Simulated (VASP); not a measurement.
Computed with PBE GGA, VASP's PBE PAW potentials (set 64) (plane waves; VASP).

VASP ran on this input.

### POSCAR
```
IrO2
1
    4.4499111594     0.0000000000     0.0000000000
    0.0000000000     4.4499111594     0.0000000000
    0.0000000000     0.0000000000     3.1216315589
Ir O
2 4
Direct
  0.0000000000   0.0000000000   0.0000000000
  0.5000000000   0.5000000000   0.5000000000
  0.3082973773   0.3082973773   0.0000000000
  0.8082973773   0.1917026227   0.5000000000
  0.1917026227   0.8082973773   0.5000000000
  0.6917026227   0.6917026227   0.0000000000
```

**KPOINTS**
```
Automatic mesh
0
Gamma
7 7 10
0 0 0
```

**INCAR**
```
SYSTEM = IrO2
PREC = Accurate
ENCUT = 520
EDIFF = 1E-7
NELM = 100
ALGO = Normal
LREAL = .FALSE.
LASPH = .TRUE.
ISMEAR = 1
SIGMA = 0.1
GGA = PE
LMAXMIX = 6
LWAVE = .FALSE.
LCHARG = .FALSE.
ISIF = 4
IBRION = 2
NSW = 30
EDIFFG = -0.01
```

POTCAR, in this order: Ir O (PBE.64 set). Program: vasp_std.

Unless said otherwise, spin-orbit coupling is left out, though it shifts the bands of the heavy elements here.

Estimate the energy per atom (σ→0), band gap (on the k-mesh).

The energy per atom (σ→0) is -7.006 eV/atom and the band gap (on the k-mesh) is none (metal, semimetal or under 0.01 eV).

**OSZICAR**
```
...
   4 F= -.42038923E+02 E0= -.42038911E+02  d E =-.365325E-02
       N       E                     dE             d eps       ncg     rms          rms(c)
DAV:   1    -0.420389352821E+02   -0.12749E-04   -0.41316E-03  3004   0.503E-01    0.276E-02
DAV:   2    -0.420389350633E+02    0.21882E-06   -0.83809E-05  3985   0.835E-02    0.175E-02
DAV:   3    -0.420389329327E+02    0.21306E-05   -0.25733E-06  3886   0.124E-02    0.866E-03
DAV:   4    -0.420389324898E+02    0.44294E-06   -0.72060E-07  3629   0.668E-03    0.206E-03
DAV:   5    -0.420389325001E+02   -0.10329E-07   -0.50269E-08  1563   0.235E-03
   5 F= -.42038933E+02 E0= -.42038922E+02  d E =-.366313E-02
```

The compound is IrO2 in the rutile structure. This cell is one point of a volume scan, at 0.94 of the reference volume. Symmetry was kept, so distortions that lower it aren't found.
